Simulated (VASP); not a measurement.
Output of a VASP run:

File OSZICAR:
```
       N       E                     dE             d eps       ncg     rms          rms(c)
DAV:   1     0.394717916436E+02    0.39472E+02   -0.71666E+03   638   0.122E+03
DAV:   2    -0.152103505178E+02   -0.54682E+02   -0.50567E+02   761   0.246E+02
DAV:   3    -0.191408815125E+02   -0.39305E+01   -0.38503E+01   843   0.453E+01
DAV:   4    -0.192176474742E+02   -0.76766E-01   -0.76648E-01   764   0.646E+00
DAV:   5    -0.192193113768E+02   -0.16639E-02   -0.16609E-02   846   0.800E-01    0.284E+01
DAV:   6    -0.173583912184E+02    0.18609E+01   -0.15919E+01   743   0.243E+01    0.251E+01
DAV:   7    -0.171970201590E+02    0.16137E+00   -0.12442E+00   698   0.800E+00    0.170E+01
DAV:   8    -0.171902342998E+02    0.67859E-02   -0.12071E-01   707   0.364E+00    0.499E+00
DAV:   9    -0.171861887020E+02    0.40456E-02   -0.10921E-02   728   0.916E-01    0.595E-01
DAV:  10    -0.171863266610E+02   -0.13796E-03   -0.38081E-04   765   0.212E-01    0.439E-01
DAV:  11    -0.171862813959E+02    0.45265E-04   -0.12479E-04   721   0.934E-02    0.123E-02
DAV:  12    -0.171862811926E+02    0.20337E-06   -0.22927E-06   656   0.191E-02
   1 F= -.17186281E+02 E0= -.17186196E+02  d E =-.171863E+02
       N       E                     dE             d eps       ncg     rms          rms(c)
DAV:   1    -0.173053485525E+02   -0.11907E+00   -0.28056E+00   638   0.160E+01    0.426E+00
DAV:   2    -0.172118339256E+02    0.93515E-01   -0.39222E-01   692   0.486E+00    0.165E+00
DAV:   3    -0.171891443504E+02    0.22690E-01   -0.45693E-02   782   0.199E+00    0.139E+00
DAV:   4    -0.171814627532E+02    0.76816E-02   -0.27999E-02   763   0.167E+00    0.483E-01
DAV:   5    -0.171813727378E+02    0.90015E-04   -0.19868E-03   756   0.417E-01    0.604E-02
DAV:   6    -0.171813030196E+02    0.69718E-04   -0.26425E-04   767   0.163E-01    0.187E-02
DAV:   7    -0.171813049191E+02   -0.18995E-05   -0.22200E-05   797   0.466E-02    0.175E-02
DAV:   8    -0.171813046809E+02    0.23820E-06   -0.14085E-06   358   0.102E-02
   2 F= -.17181305E+02 E0= -.17181301E+02  d E =0.497651E-02
       N       E                     dE             d eps       ncg     rms          rms(c)
DAV:   1    -0.172329113457E+02   -0.51606E-01   -0.86198E-01   638   0.887E+00    0.242E+00
DAV:   2    -0.172045108606E+02    0.28400E-01   -0.13342E-01   692   0.279E+00    0.930E-01
DAV:   3    -0.171970696047E+02    0.74413E-02   -0.18201E-02   779   0.113E+00    0.820E-01
DAV:   4    -0.171944608219E+02    0.26088E-02   -0.94776E-03   782   0.965E-01    0.277E-01
DAV:   5    -0.171944123146E+02    0.48507E-04   -0.91979E-04   811   0.266E-01    0.450E-02
DAV:   6    -0.171943782703E+02    0.34044E-04   -0.17637E-04   908   0.114E-01    0.102E-02
DAV:   7    -0.171943788685E+02   -0.59827E-06   -0.56080E-06   678   0.244E-02
   3 F= -.17194379E+02 E0= -.17194349E+02  d E =-.809768E-02
```

### OUTCAR
```
------------------------ aborting loop because EDIFF is reached ----------------------------------------
  FORCE on cell =-STRESS in cart. coord.  units (eV):
  Direction    XX          YY          ZZ          XY          YZ          ZX
  --------------------------------------------------------------------------------------
  Total       -0.0050172     -0.0050172     -0.0050172      0.0000000     -0.0000000     -0.0000000
  in kB       -0.2752835     -0.2752835     -0.2752835      0.0000000     -0.0000000     -0.0000000
  external PRESSURE =      -0.2752835 kB  Pullay stress =       0.0000000 kB
  volume of cell :       29.20
      direct lattice vectors                 reciprocal lattice vectors
     0.000000000  2.444108125  2.444108125    -0.204573601  0.204573601  0.204573601
     2.444108125  0.000000000  2.444108125     0.204573601 -0.204573601  0.204573601
     2.444108125  2.444108125  0.000000000     0.204573601  0.204573601 -0.204573601
  FREE ENERGIE OF THE ION-ELECTRON SYSTEM (eV)
  ---------------------------------------------------
  free  energy   TOTEN  =       -17.1943788685 eV

  energy  without entropy=      -17.1943189541  energy(sigma->0) =      -17.19434891

 reached required accuracy - stopping structural energy minimisation
```
(Selected blocks of OUTCAR.)

File POSCAR:
```
TbN
1
    0.0000000000     2.4626750000     2.4626750000
    2.4626750000     0.0000000000     2.4626750000
    2.4626750000     2.4626750000     0.0000000000
Tb N
1 1
Direct
  0.5000000000   0.5000000000   0.5000000000
  0.0000000000   0.0000000000   0.0000000000
```

Q: Reconstruct the remaining input files.

A: One answer among several that fit: the input of the run itself, PBEsol GGA, plane waves, VASP's PBE PAW potentials (set 64).

**KPOINTS**
```
Automatic mesh
0
Gamma
8 8 8
0 0 0
```

**INCAR**
```
ALGO = Normal
EDIFF = 1E-6
EDIFFG = -0.01
ENCUT = 520
GGA = PS
IBRION = 2
ISIF = 3
ISMEAR = 0
LASPH = .TRUE.
LCHARG = .FALSE.
LMAXMIX = 6
LREAL = .FALSE.
LWAVE = .FALSE.
NELM = 100
NSW = 60
PREC = Accurate
SIGMA = 0.05
SYSTEM = TbN
```

POTCAR, in this order: Tb_3 N (PBE.64 set). Program: vasp_std.

The 4f electrons are frozen in the core of the lanthanide potential, so 4f levels, which can set the real gap, and their magnetism are missing. Energy and stress use the plane-wave basis of the starting cell.

The structure comes from a computed database's TbN entry (Fm-3m); how it stands against other phases isn't given here. This run relaxes it. Symmetry was kept, so distortions that lower it aren't found.
